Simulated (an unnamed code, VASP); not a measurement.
# Cross-check of BP (honeycomb BP, 2 layers, AB stacking) between VASP and the unnamed code, part 2 of 2

Wanted: the spread between two codes on one cell, functional and k mesh. Of the first pair: The structure shown is the start of the unnamed-code relaxation below; VASP solves that cell, so the two are compared at the walk's first step.

VASP 6.6.1 and the unnamed code.

So far: Set-up; the unnamed code: relaxation, PBE with D3(BJ).

## Step 3: VASP: single point, PBE with D3(BJ), start cell, pair 1

Level of this step: PBE with D3(BJ); plane waves and PAW (P, B) (VASP).

The same cell, functional, mesh and smearing now go to VASP, with its own data sets.

Lines of VASP's logs that name or quote its potential files are left out.

File INCAR:

```
SYSTEM = BP
PREC = Accurate
ENCUT = 420
EDIFF = 1E-06
NELM = 120
ISMEAR = -1
SIGMA = 0.05
LREAL = .FALSE.
ALGO = Normal
GGA = PE
IVDW = 12
NBANDS = 14
LORBIT = 11
LWAVE = .FALSE.
LCHARG = .FALSE.
ISIF = 2
LDIPOL = .TRUE.
IDIPOL = 3
DIPOL = 0.5 0.5 0.5
LVHAR = .TRUE.
LASPH = .TRUE.
GGA_COMPAT = .FALSE.
EFERMI = MIDGAP
NELMDL = -8
```

File POSCAR:

```
BP
1.0
    3.2100000000      0.0000000000      0.0000000000
   -1.6050000000      2.7799420000      0.0000000000
    0.0000000000      0.0000000000     19.3000000000
P B
2 2
Direct
    0.6666666067      0.3333332134      0.4145077720
    0.0000000000      0.0000000000      0.5854922280
    0.3333332134      0.6666664269      0.4145077720
    0.6666666067      0.3333332134      0.5854922280
```

File KPOINTS:

```
Automatic mesh
0
Gamma
12 12 1
0 0 0
```

Potentials, in the order of the species: P and B (PBE family, release 64).

Command:

```
> mpirun -np 1 vasp_std
```

Numbers of over 12 decimals in the logs are rounded to 6 here.

What it wrote:

```text
[banner, memory and clock lines left out]
running    1 mpi-ranks, on    1 nodes
 distrk:  each k-point on    1 cores,    1 groups
 distr:  one band on    1 cores,    1 groups

 POSCAR found type information on POSCAR P B
 POSCAR found :  2 types and       4 ions
 LDA part: xc-table for (Slater+PW92), standard interpolation
 POSCAR, INCAR and KPOINTS ok, starting setup
 FFT: planning ... GRIDC
 FFT: planning ... GRID_SOFT
 FFT: planning ... GRID
 WAVECAR not read
 entering main loop
       N       E                     dE             d eps       ncg     rms          rms(c)
DAV:   1     0.841293278850E+02    0.84129E+02   -0.49394E+03   532   0.718E+02
DAV:   2    -0.172597346083E+02   -0.10139E+03   -0.91586E+02   798   0.151E+02
DAV:   3    -0.257012903084E+02   -0.84416E+01   -0.83311E+01   706   0.516E+01
DAV:   4    -0.258738379079E+02   -0.17255E+00   -0.17208E+00   726   0.875E+00
DAV:   5    -0.258808253360E+02   -0.69874E-02   -0.69856E-02   760   0.173E+00
DAV:   6    -0.258810845326E+02   -0.25920E-03   -0.25918E-03   794   0.310E-01
DAV:   7    -0.258810949303E+02   -0.10398E-04   -0.10398E-04   792   0.519E-02
DAV:   8    -0.258810952168E+02   -0.28652E-06   -0.28638E-06   652   0.744E-03    0.102E+01
DAV:   9    -0.245262963922E+02    0.13548E+01   -0.19320E+00   706   0.840E+00    0.572E+00
DAV:  10    -0.242751609431E+02    0.25114E+00   -0.58471E-01   724   0.447E+00    0.161E+00
DAV:  11    -0.242555171751E+02    0.19644E-01   -0.84584E-02   808   0.169E+00    0.518E-01
DAV:  12    -0.242544271473E+02    0.10900E-02   -0.29603E-03   830   0.341E-01    0.361E-01
DAV:  13    -0.242526858327E+02    0.17413E-02   -0.10735E-03   700   0.209E-01    0.117E-01
DAV:  14    -0.242521714851E+02    0.51435E-03   -0.41847E-04   718   0.121E-01    0.857E-02
[...]
DAV:  19    -0.242528189566E+02   -0.26651E-04   -0.11210E-05   670   0.132E-02    0.900E-03
DAV:  20    -0.242528972492E+02   -0.78293E-04   -0.42382E-06   640   0.958E-03    0.470E-03
DAV:  21    -0.242529351154E+02   -0.37866E-04   -0.15674E-06   632   0.535E-03    0.361E-03
DAV:  22    -0.242529747093E+02   -0.39594E-04   -0.34349E-06   610   0.731E-03    0.131E-03
DAV:  23    -0.242529821932E+02   -0.74838E-05   -0.26315E-07   530   0.267E-03    0.133E-03
DAV:  24    -0.242529851316E+02   -0.29385E-05   -0.13582E-07   506   0.140E-03    0.784E-04
DAV:  25    -0.242529862056E+02   -0.10740E-05   -0.47825E-08   536   0.990E-04    0.292E-04
DAV:  26    -0.242529865510E+02   -0.34538E-06   -0.11393E-08   512   0.509E-04
   1 F= -.25008848E+02 E0= -.25008836E+02  d E =-.224839E-04
```

From OUTCAR (step 3):

```text
ion  position               nearest neighbor table
   1  0.667  0.333  0.415-   3 1.85   3 1.85   3 1.85
   2  0.000  0.000  0.585-   4 1.85   4 1.85   4 1.85
   3  0.333  0.667  0.415-   1 1.85   1 1.85   1 1.85
   4  0.667  0.333  0.585-   2 1.85   2 1.85   2 1.85

  LATTYP: Found a hexagonal cell.
 ALAT       =     3.2100000000
 C/A-ratio  =     6.0124610592

 Subroutine GETGRP returns: Found  6 space group operations
 (whereof  6 operations were pure point group operations)

The static configuration has the point symmetry C_3v.

 Found     19 irreducible k-points:

   k-points           NKPTS =     19   k-points in BZ     NKDIM =     19   number of bands    NBANDS=     14

   dimension x,y,z NGX =    24 NGY =   24 NGZ =  140
   dimension x,y,z NGXF=    48 NGYF=   48 NGZF=  280

   ENCUT  =  420.0 eV  30.87 Ry    5.56 a.u.   5.36  5.36 32.25*2*pi/ulx,y,z

   NELECT =      16.0000    total number of electrons

 k-points in reciprocal lattice and weights: Automatic mesh
   0.00000000  0.00000000  0.00000000       0.007
   0.08333333  0.00000000  0.00000000       0.042
   0.16666667 -0.00000000  0.00000000       0.042
   0.25000000  0.00000000  0.00000000       0.042
   0.33333333 -0.00000000  0.00000000       0.042
   0.41666667 -0.00000000  0.00000000       0.042
   0.50000000  0.00000000  0.00000000       0.021
   0.08333333  0.08333333  0.00000000       0.042
   0.16666667  0.08333333  0.00000000       0.083
[...]
0.33333333  0.25000000  0.00000000       0.083
   0.33333333  0.33333333  0.00000000       0.014

 dipolmoment           0.000000      0.000000      0.010610 electrons x Angstroem

 average (electrostatic) potential at core
       1 -90.3611       2 -90.0679       3 -34.3502       4 -34.2356

 E-fermi :  -1.4709

 k-point     1 :       0.0000    0.0000    0.0000
  band No.  band energies     occupation
    ...
      4      -5.0039      2.00000
      5      -3.5949      2.00000
      6      -3.5949      2.00000
      7      -3.3909      2.00000
      8      -3.3909      2.00000
      9       2.1014      0.00000
     10       2.6943      0.00000
     11       2.6943      0.00000
     12       2.8254      0.00000
     13       2.9369      0.00000
    ...

 k-point     2 :       0.0833    0.0000    0.0000
  band No.  band energies     occupation
    ...
      4      -4.8950      2.00000
      5      -4.1431      2.00000
      6      -3.9194      2.00000
      7      -3.8061      2.00000
      8      -3.5894      2.00000
      9       2.2056      0.00000
     10       2.4541      0.00000
     11       2.7466      0.00000
     12       2.9923      0.00000
     13       3.1237      0.00000
    ...

 k-point     3 :       0.1667   -0.0000    0.0000
  band No.  band energies     occupation
    ...
      4      -5.4312      2.00000
      5      -5.1677      2.00000
      6      -4.5651      2.00000
      7      -4.2894      2.00000
      8      -4.0527      2.00000
      9       1.9438      0.00000
     10       2.2911      0.00000
     11       2.6937      0.00000
     12       3.3691      0.00000
     13       4.1195      0.00000
    ...

 Edisp (eV)   -0.75586

  Total      -0.62525    -0.62525     0.49633     0.00000     0.00000    -0.00000
  in kB      -5.81652    -5.81652     4.61724     0.00000     0.00000    -0.00000
  external pressure =       -2.34 kB  Pullay stress =        0.00 kB

  energy-cutoff  :      420.00
  volume of cell :      172.23
      direct lattice vectors                 reciprocal lattice vectors
     3.210000000  0.000000000  0.000000000     0.311526480  0.179859868  0.000000000
    -1.605000000  2.779942000  0.000000000     0.000000000  0.359719735  0.000000000
     0.000000000  0.000000000 19.300000000     0.000000000  0.000000000  0.051813472

 POSITION                                       TOTAL-FORCE (eV/Angst)
 -----------------------------------------------------------------------------------
      1.60500      0.92665      8.00000        -0.000000     -0.000000     -0.012097
      0.00000      0.00000     11.30000        -0.000000     -0.000000      0.164675
     -0.00000      1.85329      8.00000         0.000000      0.000000     -0.142184
      1.60500      0.92665     11.30000         0.000000      0.000000     -0.010393
 -----------------------------------------------------------------------------------
    total drift:                               -0.000000      0.000121      0.000035

  FREE ENERGIE OF THE ION-ELECTRON SYSTEM (eV)
  ---------------------------------------------------
  free  energy   TOTEN  =       -25.0088475108 eV

  energy  without entropy=      -25.0088250269  energy(sigma->0) =      -25.00883627

 vacuum level on the upper side and lower side of the slab         3.462         3.247

 total charge
# of ion       s       p       d       tot
------------------------------------------
    1        0.994   1.614   0.000   2.608
    2        0.990   1.630   0.000   2.620
    3        0.699   1.254   0.000   1.952
    4        0.701   1.244   0.000   1.945
--------------------------------------------------
tot          3.384   5.741   0.000   9.125

[... 3 further parts left out ...]
```

## Step 4: Differences

Forces (eV/Å; atoms numbered as in POSCAR):

```csv
atom,"unnamed code x, y, z","VASP x, y, z"
P1,"0.000, 0.000, -0.012","0.000, 0.000, -0.012"
P2,"0.000, 0.000, 0.164","0.000, 0.000, 0.165"
B3,"0.000, 0.000, -0.143","0.000, 0.000, -0.142"
B4,"0.000, 0.000, -0.010","0.000, 0.000, -0.010"
```

The forces differ by 0.3 meV/Å r.m.s., which is 0.6 % of the r.m.s. force of 0.063 eV/Å (both taken over all components). Where the cell holds vacuum, a pressure given here is an average over it and none of the material.

## Step 5: unnamed code: relaxation, PBE with D3(BJ)

This run makes the geometry at which the two programs are then compared.

The structure compared here is the end of the unnamed-code relaxation.

This is the run of step 2 again, met here at its other cell.

## Step 6: VASP: single point, PBE with D3(BJ), cell relaxed in part, pair 2

The same cell, functional, mesh and smearing now go to VASP, with its own data sets.

INCAR: that of step 3 with these lines changed.

```diff
@@ -2,3 +2,3 @@
 PREC = Accurate
-ENCUT = 420
+ENCUT = 500
 EDIFF = 1E-06
```

File POSCAR:

```
BP
1.0
    3.2023176347      0.0000000000      0.0000000000
   -1.6011588173      2.7732884226      0.0000000000
    0.0000000000      0.0000000000     19.3000000000
P B
2 2
Direct
    0.6666666667      0.3333333333      0.4085728831
    0.0000000000      0.0000000000      0.5923114707
    0.3333333333      0.6666666667      0.4075079441
    0.6666666667      0.3333333333      0.5916077020
```

KPOINTS is that of step 3.

Command:

```
> mpirun -np 1 vasp_std
```

What it wrote:

```text
[... set-up lines as in an earlier step ...]
 entering main loop
       N       E                     dE             d eps       ncg     rms          rms(c)
DAV:   1     0.903369861809E+02    0.90337E+02   -0.53587E+03   532   0.823E+02
DAV:   2    -0.158932288107E+02   -0.10623E+03   -0.97670E+02   830   0.159E+02
DAV:   3    -0.257816708033E+02   -0.98884E+01   -0.97760E+01   700   0.550E+01
DAV:   4    -0.259915827092E+02   -0.20991E+00   -0.20923E+00   758   0.962E+00
[...]
DAV:  23    -0.243065623987E+02   -0.55121E-05   -0.21151E-07   524   0.266E-03    0.192E-03
DAV:  24    -0.243065655291E+02   -0.31303E-05   -0.15516E-07   476   0.174E-03    0.512E-04
DAV:  25    -0.243065661882E+02   -0.65918E-06   -0.38894E-08   542   0.935E-04
   1 F= -.25028767E+02 E0= -.25028760E+02  d E =-.137775E-04
```

Parts of OUTCAR (step 6):

```text
 Edisp (eV)   -0.72220

  Total      -0.10413    -0.10413    -0.02943    -0.00000    -0.00000     0.00000
  in kB      -0.97333    -0.97333    -0.27508    -0.00000    -0.00000     0.00000
  external pressure =       -0.74 kB  Pullay stress =        0.00 kB

 POSITION                                       TOTAL-FORCE (eV/Angst)
 -----------------------------------------------------------------------------------
      1.60116      0.92443      7.88546        -0.000000      0.000000     -0.000014
      0.00000      0.00000     11.43161         0.000000      0.000000     -0.000709
     -0.00000      1.84886      7.86490        -0.000000      0.000000      0.002153
      1.60116      0.92443     11.41803         0.000000     -0.000000     -0.001430
 -----------------------------------------------------------------------------------
    total drift:                               -0.000000      0.000000     -0.000048

  FREE ENERGIE OF THE ION-ELECTRON SYSTEM (eV)
  ---------------------------------------------------
  free  energy   TOTEN  =       -25.0287665182 eV

  energy  without entropy=      -25.0287527407  energy(sigma->0) =      -25.02875963

[... 1 part as in an earlier step ...]

[... 2 further parts left out ...]
[key lines of the parts left out:]
E-fermi :  -1.4051
```

## Step 7: Comparison

What differs besides the data sets and the points named for the pairs above, as far as they apply: the cutoff is 420 eV in the unnamed code and 500 eV in VASP; the unnamed code's pressure holds a Pulay correction, VASP's none. Total energies have different zeros and are not compared.

Compared:

| quantity | unnamed code | VASP | difference |
| --- | --- | --- | --- |
| pressure (GPa) | 0.00 | -0.07 | +0.07 |
| gap on the k mesh (eV) | 0.743 | 0.753 | -0.010 |

A gap on the mesh is an upper bound, since the band edges may lie between its points. Where the cell holds vacuum, a pressure given here is an average over it and none of the material.

## Step 8: Outcome

| Item | Value |
| --- | --- |
| r.m.s. force difference (single point, PBE with D3(BJ), start cell, pair 1) | 0.35 meV/Å |
| difference in gap on the k mesh (single point, PBE with D3(BJ), cell relaxed in part, pair 2) | -0.010 eV |

**Reading.** The difference in gap on the k mesh is -0.010 eV (single point, PBE with D3(BJ), cell relaxed in part, pair 2), within the 0.08 eV picked in this series as the mark of a large difference. How closely two codes agree says nothing of how well the functional describes the real material.

[Lines on the potential files, build, host, timing and source positions are cut from VASP's logs without a mark.]

[Logs are printed without paths, hosts, clocks, repeated set-up lines and the standing remarks that a program may print on its own settings, such as how far it seeks lower states.]

[Hosts, paths, dates, database ids (printed as entryN), source tags and the programs' standing remarks are cut or masked in the printed files.]

[VASP runs that did not converge can be left out without a line of their own.]
